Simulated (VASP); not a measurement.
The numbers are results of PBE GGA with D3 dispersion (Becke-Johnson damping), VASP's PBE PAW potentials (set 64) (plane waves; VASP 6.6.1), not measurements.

VASP ran on this input.

KPOINTS:
```
Automatic mesh
0
Gamma
4 4 1
0 0 0
```

File POSCAR:
```
Al slab of WS2/Al
1.0
  8.3341170000   0.0000000000   0.0000000000
 -4.1670580000   7.2175570000   0.0000000000
  0.0000000000   0.0000000000  22.0148060000
Al
36
Cartesian
  0.0000000000   0.0000000000   7.5000041081
  1.3890181665   0.8019499758   9.8382626978
  0.0000001111   1.6038999517  12.1765433022
  0.0000000000   0.0000000000  14.5148018919
  6.9450990557   2.4058499275   7.5000041081
  0.0000002222   3.2077999033   9.8382626978
 -1.3890220003   4.0097570967  12.1765433022
  6.9450990557   2.4058499275  14.5148018919
  5.5560769443   4.8117070725   7.5000041081
 -1.3890218891   5.6136570483   9.8382626978
 -2.7780399446   6.4156070242  12.1765433022
  5.5560769443   4.8117070725  14.5148018919
  2.7780362220   0.0000000000   7.5000041081
  4.1670627226   0.8019499758   9.8382626978
  2.7780363331   1.6038999517  12.1765433022
  2.7780362220   0.0000000000  14.5148018919
  1.3890182776   2.4058499275   7.5000041081
  2.7780447783   3.2077999033   9.8382626978
  1.3890142217   4.0097570967  12.1765433022
  1.3890182776   2.4058499275  14.5148018919
 -0.0000038337   4.8117070725   7.5000041081
  1.3890226669   5.6136570483   9.8382626978
 -0.0000037226   6.4156070242  12.1765433022
 -0.0000038337   4.8117070725  14.5148018919
  5.5560807780   0.0000000000   7.5000041081
  6.9450989446   0.8019499758   9.8382626978
  5.5560808892   1.6038999517  12.1765433022
  5.5560807780   0.0000000000  14.5148018919
  4.1670628337   2.4058499275   7.5000041081
  5.5560810003   3.2077999033   9.8382626978
  4.1670587778   4.0097570967  12.1765433022
  4.1670628337   2.4058499275  14.5148018919
  2.7780407224   4.8117070725   7.5000041081
  4.1670588889   5.6136570483   9.8382626978
  2.7780408335   6.4156070242  12.1765433022
  2.7780407224   4.8117070725  14.5148018919
```

INCAR:
```
# general
SYSTEM  = Al slab of WS2/Al
PREC    = Normal
ENCUT   = 350
LREAL   = Auto
LASPH   = .TRUE.
SYMPREC = 1E-4

# electronic loop
EDIFF   = 1E-5
NELM    = 100
NELMIN  = 4
ALGO    = Normal

# smearing
ISMEAR  = 1
SIGMA   = 0.1

# functional
GGA     = PE
IVDW    = 12

# ions
IBRION  = 2
NSW     = 70
ISIF    = 2
EDIFFG  = -0.03

# output
LWAVE   = .TRUE.
LCHARG  = .FALSE.

# other
LDIPOL  = .TRUE.
IDIPOL  = 3
DIPOL   = 0.5 0.5 0.5
```

POTCAR, in this order: Al (PBE.64 set). Program: vasp_std.

Q: What will the output report for the number of irreducible k-points (NKPTS), largest plane-wave count, number of space-group operations, FFT grid (NGX, NGY, NGZ)?

A: 
```json
{
 "number of irreducible k-points (NKPTS)": "4",
 "largest_plane_wave_count": "19698",
 "number_of_space_group_operations": "12",
 "FFT grid (NGX, NGY, NGZ)": "40 × 40 × 108"
}
```

The cell is a thin slab with vacuum, built from Al (fcc).
